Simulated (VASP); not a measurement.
VASP input:

KPOINTS:
```
Automatic mesh
0
Gamma
5 5 5
0 0 0
```

### INCAR
```
PREC = Accurate
ENCUT = 400   ! plane-wave cut-off (eV)
LREAL = .False.
LASPH = .True.   ! aspherical one-centre terms
ISMEAR = 0
LMAXMIX = 4   ! l cut-off of mixed one-centre charges
SYSTEM = Mg2Ge
ALGO = Normal   ! blocked Davidson
LWAVE = .False.
ISIF = 2   ! forces and stress, cell fixed
EDIFF = 1E-6   ! SCF stop (eV)
GGA = PE
NELM = 100   ! most electronic steps
SIGMA = 0.05   ! width (eV)
LCHARG = .False.
```

POSCAR:
```
Mg2Ge
1
    0.0000000000     3.2732610000     3.2239000000
    3.2398260000     0.0000000000     3.2239000000
    3.2398260000     3.2732610000     0.0000000000
Mg Ge
2 1
Direct
  0.2500000000   0.2500000000   0.2500000000
  0.7500000000   0.7500000000   0.7500000000
 -0.0124160000   0.0124160000   0.0124160000
```

POTCAR, in this order: Mg Ge_d (PBE.64 set). Program: vasp_std.

Write an equivalent input for Quantum ESPRESSO's pw.x.

One equivalent input (not run):
```
&CONTROL
  calculation = 'scf'
  pseudo_dir = './pseudo'
  outdir = './out'
  tprnfor = .true.
  tstress = .true.
/
&SYSTEM
  ibrav = 0
  nat = 3
  ntyp = 2
  ecutwfc = 84
  occupations = 'smearing'
  smearing = 'gaussian'
  degauss = 0.003675
  input_dft = 'pbe'
/
&ELECTRONS
  conv_thr = 7.3e-08
  electron_maxstep = 100
/
ATOMIC_SPECIES
  Mg 24.305 Mg.upf
  Ge 72.630 Ge.upf
CELL_PARAMETERS angstrom
     0.0000000    3.2732610    3.2239000
     3.2398260    0.0000000    3.2239000
     3.2398260    3.2732610    0.0000000
ATOMIC_POSITIONS crystal
  Mg   0.2500000  0.2500000  0.2500000
  Mg   0.7500000  0.7500000  0.7500000
  Ge  -0.0124160  0.0124160  0.0124160
K_POINTS automatic
  5 5 5 0 0 0
```
What does not carry over: the potentials are each code's own (VASP's PAW set, PseudoDojo norm-conserving files in pw.x), so ENCUT and ecutwfc are chosen apart and not converted; conv_thr bounds pw.x's estimated SCF error, while EDIFF bounds the energy change between steps.

The compound is Mg2Ge in the antifluorite structure. The cell was not relaxed at this level, atoms are displaced from their ideal sites.
